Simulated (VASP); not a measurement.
Computed with PBEsol GGA, VASP's PBE PAW potentials (set 64) (plane waves; VASP). For the alloy's cell: Numerical set-up: 400 eV cut-off, 4×4×4 Γ-centred mesh, tetrahedra with Blöchl corrections, potentials Zn Te Cd.

```json
[
 {"end member": "CdTe (zinc blende)", "E (eV/atom)": "-2.7442", "V (Å³/atom)": "34.08", "gap (eV)": "0.66"},
 {"end member": "ZnTe (zinc blende)", "E (eV/atom)": "-2.9576", "V (Å³/atom)": "27.88", "gap (eV)": "1.24"}
]
```

An ordered cell with a fraction 0.25 of the second end member relaxes to

```cif
data_Cd3Te4Zn
_chemical_formula_sum 'Zn1 Te4 Cd3'
_space_group_name_H-M_alt 'P-43m'
_space_group_IT_number 215
_space_group_name_Hall 'P -4 2 3'
_cell_length_a 6.37627
_cell_length_b 6.37627
_cell_length_c 6.37627
_cell_angle_alpha 90.000
_cell_angle_beta 90.000
_cell_angle_gamma 90.000
loop_
_atom_site_label
_atom_site_type_symbol
_atom_site_symmetry_multiplicity
_atom_site_Wyckoff_symbol
_atom_site_fract_x
_atom_site_fract_y
_atom_site_fract_z
_atom_site_occupancy
Zn1 Zn 1 a 0.00000 0.00000 0.00000 1
Te1 Te 4 e 0.23932 0.23932 0.23932 1
Cd1 Cd 3 c 0.00000 0.50000 0.50000 1
```

Unless said otherwise, spin-orbit coupling is left out, though it shifts the bands of the heavy elements here.

### Question
Estimate the mixing energy, the deviation from a linear volume and the gap.

### Answer
Its energy is -2.7903 eV/atom, so the mixing energy is 7 meV/atom. The volume of 32.40 Å³/atom lies -0.4 % from the linear mean. The gap is 0.77 eV against a linear mean of 0.80 eV, a bowing parameter of 0.2 eV for this ordering.
